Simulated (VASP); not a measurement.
Input:

```
CELL_PARAMETERS angstrom
      3.97003     0.00000     0.00000
      0.00000     5.61448     0.00000
      0.00000     0.00000    27.11175
ATOMIC_POSITIONS crystal
  Ba 0.00000 0.00000 0.31696
  Ba 0.50000 0.50000 0.39018
  Ba 0.00000 0.00000 0.46339
  Ba 0.50000 0.50000 0.53661
  Ba 0.00000 0.00000 0.60982
  Ba 0.50000 0.50000 0.68304
  O  0.50000 0.00000 0.39018
  O  0.00000 0.50000 0.31696
  O  0.50000 0.00000 0.53661
  O  0.00000 0.50000 0.46339
  O  0.50000 0.00000 0.68304
  O  0.00000 0.50000 0.60982
```

Method: PBE GGA, VASP's PBE PAW potentials (set 64) (plane waves; VASP). Run with PREC = Normal, EDIFF = 1E-5, 450 eV cut-off, 5×4×1 Γ-centred mesh, Gaussian smearing of 0.050 eV, potentials Ba_sv O.

The ions are relaxed. What does this cell relax into?

```
CELL_PARAMETERS angstrom
      3.97003     0.00000     0.00000
      0.00000     5.61448     0.00000
      0.00000     0.00000    27.11175
ATOMIC_POSITIONS crystal
  Ba 0.00000 0.00000 0.31775
  Ba 0.50000 0.50000 0.38673
  Ba 0.00000 0.00000 0.46407
  Ba 0.50000 0.50000 0.53593
  Ba 0.00000 0.00000 0.61327
  Ba 0.50000 0.50000 0.68225
  O  0.50000 0.00000 0.37700
  O  0.00000 0.50000 0.32859
  O  0.50000 0.00000 0.52713
  O  0.00000 0.50000 0.47287
  O  0.50000 0.00000 0.67141
  O  0.00000 0.50000 0.62300
```

How much energy does the relaxation gain?

The energy (σ→0) changes by -74.7 meV/atom, in 13 ionic steps.

The cell is a thin slab with vacuum, built from BaO (rock salt): (110) face.
